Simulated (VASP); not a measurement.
All values below come from PBEsol GGA, VASP's PBE PAW potentials (set 64) (plane waves; VASP 6.6.1).

The input files of a VASP run:

### POSCAR
```
SrTe
1
    0.0000000000     2.9135004323     2.9135004323
    2.9135004323     0.0000000000     2.9135004323
    2.9135004323     2.9135004323     0.0000000000
Sr Te
1 1
Direct
  0.0000000000   0.0000000000   0.0000000000
  0.5000000000   0.5000000000   0.5000000000
```

### KPOINTS
```
K-points
0
G
  11 11 11
```

INCAR:
```
SYSTEM  =  SrTe
NSW  =  40   # most ionic steps
SIGMA  =  0.1   # width (eV)
ALGO  =  Normal
EDIFF  =  1E-6   # SCF stop (eV)
PSTRESS  =  450   # kbar
LCHARG  =  .FALSE.
GGA  =  PS   # PBEsol
ISMEAR  =  1
LWAVE  =  .FALSE.
LASPH  =  .TRUE.   # aspherical one-centre terms
LMAXMIX  =  4
PREC  =  Accurate
EDIFFG  =  -0.02   # ionic stop
ISIF  =  3
NELM  =  100
ENCUT  =  500   # plane-wave cut-off (eV)
LREAL  =  .FALSE.   # projection in real space or not
IBRION  =  2   # conjugate gradients
```

POTCAR, in this order: Sr_sv Te (PBE.64 set). Program: vasp_std.

Energy and stress use the plane-wave basis of the starting cell. Unless said otherwise, spin-orbit coupling is left out, though it shifts the bands of the heavy elements here.

Question: Predict the energy per atom (σ→0), volume per atom, band gap (on the k-mesh).

Answer: 
| Property | Result |
|---|---|
| energy per atom (σ→0) | -3.125 eV/atom |
| band gap (on the k-mesh) | none (metal, semimetal or under 0.01 eV) |
| volume per atom | 22.49 Å³/atom |

OSZICAR:
```
...
       N       E                     dE             d eps       ncg     rms          rms(c)
DAV:   1    -0.625042061948E+01    0.23672E-01   -0.59816E-03  1424   0.674E-01    0.206E-01
DAV:   2    -0.625026104071E+01    0.15958E-03   -0.57533E-04  1656   0.211E-01    0.119E-01
DAV:   3    -0.625018672663E+01    0.74314E-04   -0.13219E-04  2356   0.866E-02    0.809E-02
DAV:   4    -0.625018542056E+01    0.13061E-05   -0.26403E-05  2148   0.313E-02    0.355E-02
DAV:   5    -0.625018886837E+01   -0.34478E-05   -0.89672E-06  2168   0.172E-02    0.439E-03
DAV:   6    -0.625018951228E+01   -0.64391E-06   -0.39902E-07   840   0.607E-03
   5 F= 0.63816626E+01 E0= 0.63817064E+01  d E =-.223396E+00
```

The structure was generated: SrTe was put into the rock salt type (Fm-3m), which need not be its known phase. This run relaxes it under an external pressure of 45 GPa. Symmetry was kept, so distortions that lower it aren't found.
